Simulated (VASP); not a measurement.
OSZICAR of a VASP run on K$_{2}$S (space group Fm-3m):

OSZICAR:
```
       N       E                     dE             d eps       ncg     rms          rms(c)
DAV:   1    -0.431182456413E+03   -0.43118E+03   -0.86000E+03   264   0.861E+02
DAV:   2    -0.551298292967E+03   -0.12012E+03   -0.11742E+03   312   0.271E+02
DAV:   3    -0.560115488202E+03   -0.88172E+01   -0.88007E+01   496   0.558E+01
DAV:   4    -0.560262749861E+03   -0.14726E+00   -0.14725E+00   376   0.713E+00
DAV:   5    -0.133975608412E+02    0.54687E+03   -0.47847E+00   304   0.268E+01    0.534E+00
DAV:   6    -0.116829436663E+02    0.17146E+01   -0.43836E+00   256   0.103E+01    0.420E+00
DAV:   7    -0.116696213017E+02    0.13322E-01   -0.21774E+00   256   0.545E+00    0.456E+00
DAV:   8    -0.117135692571E+02   -0.43948E-01   -0.23819E-01   312   0.184E+00    0.338E+00
DAV:   9    -0.117010736822E+02    0.12496E-01   -0.22653E-02   376   0.757E-01    0.166E+00
DAV:  10    -0.116997701234E+02    0.13036E-02   -0.13403E-02   312   0.508E-01    0.702E-01
DAV:  11    -0.117015022676E+02   -0.17321E-02   -0.25356E-03   312   0.262E-01    0.373E-01
DAV:  12    -0.117027651229E+02   -0.12629E-02   -0.57609E-04   288   0.155E-01    0.257E-01
DAV:  13    -0.117037434903E+02   -0.97837E-03   -0.48048E-04   264   0.116E-01    0.185E-01
DAV:  14    -0.117044587202E+02   -0.71523E-03   -0.29282E-04   280   0.829E-02    0.131E-01
DAV:  15    -0.117049305593E+02   -0.47184E-03   -0.15342E-04   264   0.600E-02    0.939E-02
DAV:  16    -0.117052267165E+02   -0.29616E-03   -0.93493E-05   264   0.432E-02    0.668E-02
DAV:  17    -0.117054090446E+02   -0.18233E-03   -0.57867E-05   264   0.325E-02    0.470E-02
DAV:  18    -0.117055197191E+02   -0.11067E-03   -0.36290E-05   272   0.246E-02    0.329E-02
DAV:  19    -0.117055863852E+02   -0.66666E-04   -0.22591E-05   240   0.189E-02    0.227E-02
DAV:  20    -0.117056262943E+02   -0.39909E-04   -0.13967E-05   216   0.145E-02    0.157E-02
DAV:  21    -0.117056500976E+02   -0.23803E-04   -0.85508E-06   192   0.116E-02    0.108E-02
DAV:  22    -0.117056642353E+02   -0.14138E-04   -0.51746E-06   200   0.893E-03    0.754E-03
DAV:  23    -0.117056726003E+02   -0.83649E-05   -0.31054E-06   192   0.681E-03    0.525E-03
DAV:  24    -0.117056775279E+02   -0.49277E-05   -0.18624E-06   208   0.516E-03    0.368E-03
DAV:  25    -0.117056804272E+02   -0.28993E-05   -0.11059E-06   192   0.397E-03    0.260E-03
DAV:  26    -0.117056821249E+02   -0.16977E-05   -0.66065E-07   208   0.306E-03    0.184E-03
DAV:  27    -0.117056831199E+02   -0.99498E-06   -0.38965E-07   192   0.239E-03
   1 F= -.11705683E+02 E0= -.11705683E+02  d E =-.744291E-89
```

Question: Which electronic solver shows in the log?

Answer: It is blocked Davidson (ALGO = Normal, or the opening steps of other solvers). The INCAR had ALGO = Normal.

Question: Can the final energy be trusted as converged?

Answer: The run converged. It stopped with EDIFF = 1E-6, NELM = 100 (PBE0 hybrid, plane waves, VASP's PBE PAW potentials (set 64)).

The structure comes from a computed database's K2S entry; how it stands against other phases isn't given here. The cell was not relaxed at this level. The run is one of a series of settings (HFRCUT = -1, HFSCREEN removed against the base run), some of them coarse on purpose.
